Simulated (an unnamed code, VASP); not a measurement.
# Al (Al(111) film of 2 layers): VASP beside the unnamed code

Wanted: the spread between two codes on one cell, functional and k mesh. Of the first pair: The structure shown is the end of the unnamed-code relaxation below.

Method: plane waves, with VASP 6.6.1 beside it; PBEsol, in the unnamed code.

**1. Starting point**

The cell holds 2 atoms: 2 Al. Its edges and angles: a = 2.738 Å, b = 2.738 Å, c = 28.477 Å, α = 90.0°, β = 90.0°, γ = 120.0°. It derives from Al. Vacuum lies along c.

**2. The unnamed code: relaxation, PBEsol**

The unnamed code runs on its default PAW (the set named soft_2) files.

This run makes the geometry at which the two programs are then compared.

Input file input.yaml:

```yaml
crystal:
  lattice:
    - [2.7378271864, 0.0, 0.0]
    - [-1.3689135932, 2.3710278946, 0.0]
    - [0.0, 0.0, 28.4765377806]
  atoms:
    - { symbol: Al, position: [0.0, 0.0, 0.1914721479] }
    - { symbol: Al, position: [0.3333333333, 0.6666666667, 0.2769229254] }
  periodic: [true, true, false]
kpoints:
  mp_grid: { grid: [12, 12, 1] }
hamiltonian:
  xc: pbesol
scf:
  occupations: { method: methfessel_paxton, width: 0.2 }
output:
  forces: true
  stress: true
  eigenvalues: true
  write_density: true
  write_potential: true
  elf: true
  volumetric_format: npy
relax:
  adjacent_minimum: "off"
  f_tol: 0.001
  max_steps: 60
  cell: { stress_2d_tol: 0.002 }
```

Command:

```
$ dft run input.yaml --threads 4 --pin off --max-ram 16384MiB --backend cpu --events-out ev --progress --plain --runs-dir out
```

Numbers of over 12 decimals in the logs are rounded to 6 here.

Log:

```text
Engine: dft, aarch64-unknown-linux-gnu
Pseudopotentials: kind: paw
Pseudopotential: Al, paw, valence charge 3, recommended cutoff 420 eV (normal), Al.paw
Functional definition: PBEsol
  exchange = pbesol_x
  correlation = pbesol_c
Crystal: 2 atoms, lattice volume = 184.854 Å³
Basis set: ecut = 420 eV, 3641 PW (Γ), exchange–correlation on 40×40×384 points (8 copies of the dense FFT grid, shifted against one another)
Bands: 7, of which v1, the nominal top of the filled ones, is band 3 counted from 1 (2 counted from 0)
Symmetry: 12 space group operations
Space group: P-3m1 (ITA 164), of the structure as read, at distance tolerance 5.7e-5 Å
k-points: 19 of 144
Non-local potential: Al, projectors of the file, l = 0: 2, l = 1: 2, l = 2: 1
PAW form: soft (Blöchl's): semilocal exchange-correlation on the pseudo side does not see the compensation charge
PAW frozen core: Al, regenerated for the run's functional, and the local potential with it (the file was generated under x = pbe(κ = 0.804, μ = 0.219515), c = pbe(β = 0.066725))
PAW one-centre angular grid: Al, 110 points (default); XC on 64 Gauss nodes
Initial density: superposition of atomic densities (neutral atoms: chi_scale 0, normalization atom), corrected by the library's trained network
Initial wavefunctions: pseudopotential atomic-orbital guess
Functional: x = pbesol(κ = 0.804, μ = 0.123457), c = pbesol(β = 0.046)
SCF iter   1: F=—  HF=-1048.336034 eV  |F-HF|=—  |Δ(HF+E_count)|=         —  Δρ=7.88e-4  dr2=1.66e-3  ethr=1.77e-3  ⟨swp⟩=10.1  Hψ=1760  notcnv=0
preconditioner: auto → LDOS  [insulator: Δε(μ)=0.438 eV  Ē_g=7.581 eV  σ=0.200 eV  W_gap=0.69  n_scr=12 (ndim 8)  ℏωp=6.7 eV  f_vac=0.700  D(μ)=1.72/eV (n_scr^D=10)  ε∞_Penn≈1.8  β→1.0]
SCF iter   2: F=—  HF=-1048.338538 eV  |F-HF|=—  |Δ(HF+E_count)|=   2.50e-3  S|Δr|=    0.00e0  Δρ=2.48e-4  dr2=3.76e-4  ethr=2.76e-5  ⟨swp⟩=3.2  Hψ=418  notcnv=0
SCF iter   3: F=—  HF=-1048.338552 eV  |F-HF|=—  |Δ(HF+E_count)|=   1.42e-5  S|Δr|=    0.00e0  Δρ=9.45e-5  dr2=4.14e-5  ethr=6.26e-6  ⟨swp⟩=2.2  Hψ=174  notcnv=0
SCF iter   4: F=—  HF=-1048.338548 eV  |F-HF|=—  |Δ(HF+E_count)|=   4.89e-6  S|Δr|=    0.00e0  Δρ=2.91e-5  dr2=3.60e-6  ethr=6.90e-7  ⟨swp⟩=2.5  Hψ=193  notcnv=0
SCF iter   5: F=—  HF=-1048.338554 eV  |F-HF|=—  |Δ(HF+E_count)|=   6.01e-6  S|Δr|=    0.00e0  Δρ=7.90e-6  dr2=2.47e-7  ethr=6.00e-8  ⟨swp⟩=2.8  Hψ=209  notcnv=0
iter 6 did not close the SCF: its close was put off until two iterations running show no level that it waits for move by more than its bar (scf_convergence_deferred on its scf_iter line)
SCF iter   6: F=-1048.338554 eV  HF=-1048.338554 eV  |F-HF|=1.51e-8  |Δ(HF+E_count)|=   3.88e-7  S|Δr|=    0.00e0  Δρ=1.26e-6  dr2=6.83e-9  ethr=1.67e-9  ⟨swp⟩=19.2  Hψ=1572  notcnv=0
iter 7 did not close the SCF: its close was put off until two iterations running show no level that it waits for move by more than its bar (scf_convergence_deferred on its scf_iter line)
SCF iter   7: F=-1048.338554 eV  HF=-1048.338554 eV  |F-HF|=9.51e-10  |Δ(HF+E_count)|=   1.63e-8  S|Δr|=    0.00e0  Δρ=1.16e-7  dr2=5.10e-11  ethr=1.14e-10  ⟨swp⟩=9.4  Hψ=931  notcnv=0
SCF iter   8: F=-1048.338554 eV  HF=-1048.338554 eV  |F-HF|=1.84e-11  |Δ(HF+E_count)|=  9.41e-10  S|Δr|=    0.00e0  Δρ=1.32e-8  dr2=3.58e-13  ethr=1.00e-12  ⟨swp⟩=7.5  Hψ=842  notcnv=0
SCF 1 converged in 8 iterations: F = -1048.338554 eV  dr2 = 3.58e-13
  greatest PAW one-centre occupation: 0.467 electrons in one spin orbital (limit 2), on the Al atom at site 1 (counted from 0), in its partial waves of l = 0
relax step   1: F+E_penalty+E_count = -1048.33855400 eV  Δ(F+E_penalty+E_count) = +0.000e0 eV  max|allowed force component| = 6.483e-3 eV/Å  Δτ_max = 0.0000 Å  P = +0.021 N/m  Ω = 184.854 Å³  fix = [c, alpha, beta]  reactions: c +0.000 N/m  (8 SCF iters, dr2 threshold 1.00e-7 eV, accepted)
[...]
relax step   3: F+E_penalty+E_count = -1048.33856000 eV  Δ(F+E_penalty+E_count) = -5.213e-6 eV  max|allowed force component| = 1.435e-4 eV/Å  Δτ_max = 0.0009 Å  P = +0.004 N/m  Ω = 184.901 Å³  energy of the carried Pulay correction = -2.937e-6 eV  fix = [c, alpha, beta]  reactions: c +0.000 N/m  (8 SCF iters, accepted)
[...]
relax step   4: F+E_penalty+E_count = -1048.33855908 eV  Δ(F+E_penalty+E_count) = +9.164e-7 eV  max|allowed force component| = 1.165e-4 eV/Å  Δτ_max = 0.0000 Å  P = -0.001 N/m  Ω = 184.917 Å³  energy of the carried Pulay correction = -3.909e-6 eV  fix = [c, alpha, beta]  reactions: c -0.000 N/m  (7 SCF iters, accepted)
[...]
relax step   5: F+E_penalty+E_count = -1048.33856694 eV  Δ(F+E_penalty+E_count) = -7.858e-6 eV  max|allowed force component| = 1.133e-4 eV/Å  Δτ_max = 0.0000 Å  P = -0.001 N/m  Ω = 184.917 Å³  fix = [c, alpha, beta]  reactions: c -0.000 N/m  stress off target by 9.62e-4 N/m on what of the cell is left free  SCF on the basis re-selected at this cell (its energy is not comparable with the rows above)  (8 SCF iters)
basis re-selected at this cell: Δ(F+E_penalty+E_count) = -7.858e-6 eV, ΔP = +0.000 N/m vs the last step (what re-selecting the basis moved, of the pressure what is left beyond the Pulay correction that the steps carried, after the strain that the cell walked since its last selection, with what the two solves' SCF thresholds leave and, on support functions, any second-order correction that the steps lacked; it is no m [...]
SCF converged after 8 iterations
Stability not checked: this state was not tested for a lower state beside it, because cold or Methfessel-Paxton smearing, or corrected tetrahedra, fill the levels in a way that the test cannot read (fill_not_monotonic; see scf.lower_state_search)
Free energy (F): -1048.338567 eV
Harris-Foulkes:  -1048.338567 eV  (|F-HF|=9.09e-13)
Internal energy: -1048.330274 eV  (E = F + TS)
E sigma→0 (E₀):  -1048.336494 eV
Entropy (-TS):   -0.008293 eV (-4.147 meV/atom)
Fermi energy:    -3.955285 eV
--- Per-component energies (eV) ---
  E_band       = -48.956316
  E_kinetic    = 43.922716
  E_local      = -2764.952648  (includes V_loc(G=0)·N_el)
  E_nonlocal   = 21.404447
  E_hartree    = 1357.232127
  E_xc         = -77.416141
  E_vxc        = -56.459511  (∫ρ·V_xc dr)
  E_paw        = -909.521451  (= ΣΔE_a)
  E_vpaw       = -7.335566  (= ΣTr[D̂ρ^β])
  E_aug_tail   = -0.000005  (compensation charges beyond the density's cutoff)
  E_ewald      = 1280.962405
  E_core_change = 0.038278  (= ΣΔE_core)
  E_smearing   = -0.008293  (= −TS)
  E_closure    = 0.000000  (closes the sum)
  Σ components = -1048.338567   (vs F -1048.338567, Δ=0.00e0)
--- Forces (eV/Å), atoms counted from 1 ---
  atom   1  Al     0.00000000    -0.00000000    -0.00011334
  atom   2  Al    -0.00000000     0.00000000     0.00011334
  max |Σ_I F_I| component: 1.36e-20 eV/Å
--- 2D stress c σ (N/m, compression-positive) ---
       -0.000962      -0.000000       0.000000
       -0.000000      -0.000962       0.000000
        0.000000       0.000000      -0.000000
  P = ½ c Tr σ = -0.0010 N/m
--- Band table (eV; the first three rows and the last of 19) ---
  k-point 0: bands = ["-14.4051", "-11.5210", "-7.1526", "-2.9056", "-0.5578 (-0.5618°)", "0.1225", "0.6772"]
  k-point 1: bands = ["-14.2234", "-11.3402", "-6.9799", "-2.7322", "-0.3763 (-0.3803°)", "0.3058", "0.8600"]
  k-point 2: bands = ["-13.6800", "-10.8002", "-6.4622", "-2.2200", "0.1621 (0.1585°)", "0.8528", "1.4000"]
  k-point 18: bands = ["-6.1027", "-6.0381", "-6.0381", "-3.7142", "-2.4240", "-2.4240", "0.8106"]
  ° read free of the cell's end (the report's vacuum.weakly_bound_levels)
--- Relaxed structure (4 steps of the walk, 4 accepted, 1 SCFs on fresh bases) ---
  F+E_penalty+E_count = -1048.33856694 eV   max|allowed force component| = 1.133e-4 eV/Å   (the final SCF, on the basis selected at the relaxed cell)
  cell:  # Å, volume = 184.9166 Å³
    - [2.738287, 0.0, 0]
    - [-1.369144, 2.371426, 0]
    - [0, 0, 28.4765377806]
  atoms:
    - { symbol: Al, position: [9.28434159533408e-18, -5.088522196306341e-17, 0.191514] }
    - { symbol: Al, position: [0.333333, 0.666667, 0.276881] }
```

Wall time 3.7 s (4 threads of Arm Neoverse V2, shared host); peak memory 0.4 GiB.

**3. VASP: single point, PBEsol, relaxed cell, pair 1**

The same cell, functional, mesh and smearing now go to VASP, with its own data sets.

Lines of VASP's logs that name or quote its potential files are left out.

Input file INCAR:

```
SYSTEM = Al
PREC = Accurate
ENCUT = 400
EDIFF = 1E-06
NELM = 120
ISMEAR = 1
SIGMA = 0.2
LREAL = .FALSE.
ALGO = Normal
GGA = PS
NBANDS = 9
LORBIT = 11
LWAVE = .FALSE.
LCHARG = .FALSE.
ISIF = 2
LDIPOL = .TRUE.
IDIPOL = 3
DIPOL = 0.5 0.5 0.234
LVHAR = .TRUE.
LASPH = .TRUE.
GGA_COMPAT = .FALSE.
NELMDL = -8
```

Input file POSCAR:

```
Al
1.0
    2.7382872163      0.0000000000      0.0000000000
   -1.3691436081      2.3714262921      0.0000000000
    0.0000000000      0.0000000000     28.4765377806
Al
2
Direct
    0.0000000000      0.0000000000      0.1915143425
    0.3333333333      0.6666666667      0.2768807308
```

Input file KPOINTS:

```
Automatic mesh
0
Gamma
12 12 1
0 0 0
```

Potentials, in the order of the species: Al (PBE family, release 64).

Command:

```
$ mpirun -np 1 vasp_std
```

Log:

```text
[banner, memory and clock lines left out]
running    1 mpi-ranks, on    1 nodes
 distrk:  each k-point on    1 cores,    1 groups
 distr:  one band on    1 cores,    1 groups

 POSCAR found type information on POSCAR Al
 POSCAR found :  1 types and       2 ions
|                                                                             |
|               ----> ADVICE to this user running VASP <----                  |
|                                                                             |
|     You enforced a specific xc type in the INCAR file but a different       |
|     [... a line on the potential file left out ...]
|     I HOPE YOU KNOW WHAT YOU ARE DOING!                                     |
|                                                                             |

 LDA part: xc-table for (Slater+PW92), standard interpolation
 POSCAR, INCAR and KPOINTS ok, starting setup
 FFT: planning ... GRIDC
 FFT: planning ... GRID_SOFT
 FFT: planning ... GRID
 WAVECAR not read
 entering main loop
       N       E                     dE             d eps       ncg     rms          rms(c)
DAV:   1     0.138077239075E+02    0.13808E+02   -0.18285E+03   342   0.354E+02
DAV:   2    -0.749299827441E+01   -0.21301E+02   -0.18477E+02   501   0.605E+01
DAV:   3    -0.784306837115E+01   -0.35007E+00   -0.34991E+00   519   0.100E+01
DAV:   4    -0.784926177591E+01   -0.61934E-02   -0.61910E-02   506   0.149E+00
DAV:   5    -0.784935040430E+01   -0.88628E-04   -0.88625E-04   504   0.180E-01
DAV:   6    -0.784935653444E+01   -0.61301E-05   -0.61304E-05   555   0.387E-02
DAV:   7    -0.784935677443E+01   -0.23999E-06   -0.23971E-06   483   0.649E-03
DAV:   8    -0.784935679281E+01   -0.18379E-07   -0.18793E-07   439   0.158E-03    0.234E+00
DAV:   9    -0.752399167979E+01    0.32537E+00   -0.75482E-01   392   0.255E+00    0.126E+00
DAV:  10    -0.743506487621E+01    0.88927E-01   -0.28963E-01   468   0.165E+00    0.372E-01
DAV:  11    -0.742589615549E+01    0.91687E-02   -0.25957E-02   465   0.746E-01    0.139E-01
DAV:  12    -0.742290552211E+01    0.29906E-02   -0.83086E-03   462   0.306E-01    0.754E-02
DAV:  13    -0.742285159417E+01    0.53928E-04   -0.58896E-04   417   0.117E-01    0.398E-02
DAV:  14    -0.742409021197E+01   -0.12386E-02   -0.11605E-03   365   0.118E-01    0.171E-02
DAV:  15    -0.742437722256E+01   -0.28701E-03   -0.14477E-04   400   0.465E-02    0.114E-02
DAV:  16    -0.742487972798E+01   -0.50251E-03   -0.85216E-05   409   0.363E-02    0.621E-03
DAV:  17    -0.742491121456E+01   -0.31487E-04   -0.16898E-05   438   0.124E-02    0.402E-03
DAV:  18    -0.742507559102E+01   -0.16438E-03   -0.24436E-05   371   0.139E-02    0.279E-03
DAV:  19    -0.742510778886E+01   -0.32198E-04   -0.42309E-06   414   0.637E-03    0.123E-03
DAV:  20    -0.742514040124E+01   -0.32612E-04   -0.32557E-06   372   0.448E-03    0.629E-04
DAV:  21    -0.742514943757E+01   -0.90363E-05   -0.32137E-07   408   0.176E-03    0.416E-04
DAV:  22    -0.742515186869E+01   -0.24311E-05   -0.98185E-08   385   0.918E-04    0.134E-04
DAV:  23    -0.742515294493E+01   -0.10762E-05   -0.13182E-08   358   0.392E-04    0.479E-05
DAV:  24    -0.742515298643E+01   -0.41502E-07   -0.80730E-10   350   0.123E-04
   1 F= -.74251530E+01 E0= -.74224007E+01  d E =-.825672E-02
```

From OUTCAR (step 3):

```text
ion  position               nearest neighbor table
   1  0.000  0.000  0.192-   2 2.90   2 2.90   2 2.90
   2  0.333  0.667  0.277-   1 2.90   1 2.90   1 2.90

  LATTYP: Found a hexagonal cell.
 ALAT       =     2.7382872163
 C/A-ratio  =    10.3993977005

 Subroutine GETGRP returns: Found 12 space group operations
 (whereof  6 operations were pure point group operations)

The static configuration has the point symmetry C_3v.
 The point group associated with its full space group is D_3d.

 Found     19 irreducible k-points:

   k-points           NKPTS =     19   k-points in BZ     NKDIM =     19   number of bands    NBANDS=      9

   dimension x,y,z NGX =    18 NGY =   18 NGZ =  192
   dimension x,y,z NGXF=    36 NGYF=   36 NGZF=  384

   ENCUT  =  400.0 eV  29.40 Ry    5.42 a.u.   4.47  4.47 46.44*2*pi/ulx,y,z

   NELECT =       6.0000    total number of electrons

 k-points in reciprocal lattice and weights: Automatic mesh
   0.00000000  0.00000000  0.00000000       0.007
   0.08333333  0.00000000  0.00000000       0.042
   0.16666667  0.00000000  0.00000000       0.042
   0.25000000 -0.00000000  0.00000000       0.042
   0.33333333  0.00000000  0.00000000       0.042
   0.41666667  0.00000000  0.00000000       0.042
   0.50000000 -0.00000000  0.00000000       0.021
   0.08333333  0.08333333  0.00000000       0.042
   0.16666667  0.08333333  0.00000000       0.083
[...]
0.33333333  0.25000000  0.00000000       0.083
   0.33333333  0.33333333  0.00000000       0.014

 dipolmoment           0.000000      0.000000      0.000001 electrons x Angstroem

 average (electrostatic) potential at core
       1 -82.1129       2 -82.1129

 E-fermi :  -1.7870

 k-point     1 :       0.0000    0.0000    0.0000
  band No.  band energies     occupation
      1     -12.2427      2.00000
      2      -9.3562      2.00000
      3      -4.9896      2.00000
      4      -0.7381     -0.00000
      5       1.6097     -0.00000
      6       2.2392      0.00000
      7       2.2519      0.00000
      8       2.9820      0.00000
    ...

 k-point     2 :       0.0833    0.0000    0.0000
  band No.  band energies     occupation
      1     -12.0610      2.00000
      2      -9.1754      2.00000
      3      -4.8168      2.00000
      4      -0.5647     -0.00000
      5       1.7912     -0.00000
      6       2.4231      0.00000
      7       2.4370      0.00000
      8       3.1653      0.00000
    ...

 k-point     3 :       0.1667    0.0000    0.0000
  band No.  band energies     occupation
      1     -11.5172      2.00000
      2      -8.6353      2.00000
      3      -4.2986      2.00000
      4      -0.0522     -0.00000
      5       2.3303      0.00000
      6       2.9723      0.00000
      7       2.9915      0.00000
      8       3.7108      0.00000
    ...

  Total        0.0154042      0.0154042     -0.0004605      0.0000000      0.0000000     -0.0000000
  in kB        0.1334669      0.1334669     -0.0039900      0.0000000      0.0000000     -0.0000000
  external PRESSURE =       0.0876479 kB  Pullay stress =       0.0000000 kB

  energy-cutoff  :      400.00
  volume of cell :      184.92
      direct lattice vectors                 reciprocal lattice vectors
     2.738287216  0.000000000  0.000000000     0.365191786  0.210843576  0.000000000
    -1.369143608  2.371426292  0.000000000     0.000000000  0.421687152  0.000000000
     0.000000000  0.000000000 28.476537781     0.000000000  0.000000000  0.035116629

 POSITION                                       TOTAL-FORCE (eV/Angst)
 -----------------------------------------------------------------------------------
      0.00000      0.00000      5.45367        -0.000000      0.000000     -0.002101
     -0.00000      1.58095      7.88460         0.000000     -0.000000      0.002101
 -----------------------------------------------------------------------------------
    total drift:                                0.000000     -0.000000     -0.000001

  FREE ENERGIE OF THE ION-ELECTRON SYSTEM (eV)
  ---------------------------------------------------
  free  energy   TOTEN  =        -7.4251529864 eV

  energy  without entropy=       -7.4168962700  energy(sigma->0) =       -7.42240075

 vacuum level on the upper side and lower side of the slab         2.169         2.169

 total charge
# of ion       s       p       d       tot
------------------------------------------
    1        0.449   0.337   0.000   0.786
    2        0.449   0.337   0.000   0.786
--------------------------------------------------
tot          0.898   0.673   0.000   1.572

[... 3 further parts left out ...]
```

The run ends at a pressure of 0.01 GPa, with forces up to 0.0021 eV/Å.

**4. Differences**

Known differences besides the potentials themselves: the unnamed code cuts the interaction across the vacuum, VASP repeats the sheet with a dipole correction (LDIPOL); the cutoff is 420 eV in the unnamed code and 400 eV in VASP; the unnamed code makes its cores anew for this functional, VASP keeps those of its PBE data sets. Total energies have different zeros and are not compared.

Where the cell holds vacuum, a pressure given here is an average over it and none of the material.

**5. The unnamed code: relaxation, PBEsol**

The two programs are compared at the cell with which this relaxation starts, whose forces are those of its first step.

The structure compared here is the start of the unnamed-code relaxation; VASP solves that cell, so the two are compared at the walk's first step.

input.yaml, the sections that differ from step 2:

```yaml
crystal:
  lattice:
    - [2.86378, 0.0, 0.0]
    - [-1.43189, 2.48011, 0.0]
    - [0.0, 0.0, 13.33827]
  atoms:
    - { symbol: Al, position: [0.0, 0.0, 0.41234737] }
    - { symbol: Al, position: [0.33333333, 0.66666667, 0.58765263] }
  periodic: [true, true, false]
scf:
  occupations: { method: gaussian, width: 0.1 }
relax:
  adjacent_minimum: "off"
  f_tol: 0.005
  max_steps: 80
  cell: { stress_2d_tol: 0.02 }
# kpoints, hamiltonian, output: as in step 2
```

Command:

```
$ dft run input.yaml --threads 4 --pin off --max-ram 16384MiB --backend cpu --events-out ev --progress --plain --runs-dir out
```

Log:

```text
[...]
° read free of the cell's end (the report's vacuum.weakly_bound_levels)
--- Relaxed structure (7 steps of the walk, 6 accepted, 2 SCFs on fresh bases) ---
[...]
cell:  # Å, volume = 184.8544 Å³
    - [2.737827, 0.0, 0]
    - [-1.368914, 2.371028, 0]
    - [0, 0, 28.476538]
  atoms:
    - { symbol: Al, position: [-1.8503717008154225e-17, -2.7755575615628914e-17, 0.191472] }
    - { symbol: Al, position: [0.333333, 0.666667, 0.276923] }
[key lines of the parts left out:]
SCF converged after 5 iterations
Free energy (F): -1048.339823 eV
Fermi energy:    -3.943195 eV
P = ½ c Tr σ = -0.0007 N/m
```

It took 6.9 s on 4 threads of Arm Neoverse V2, shared host; peak memory 0.42 GiB.

[end of part 1 of 2]

[Lines on the potential files, build, host, timing and source positions are cut from VASP's logs without a mark.]

[Logs are printed without paths, hosts, clocks, repeated set-up lines and the standing remarks that a program may print on its own settings, such as how far it seeks lower states.]

[Hosts, paths, dates, database ids (printed as entryN), source tags and the programs' standing remarks are cut or masked in the printed files.]

[VASP runs that did not converge can be left out without a line of their own.]
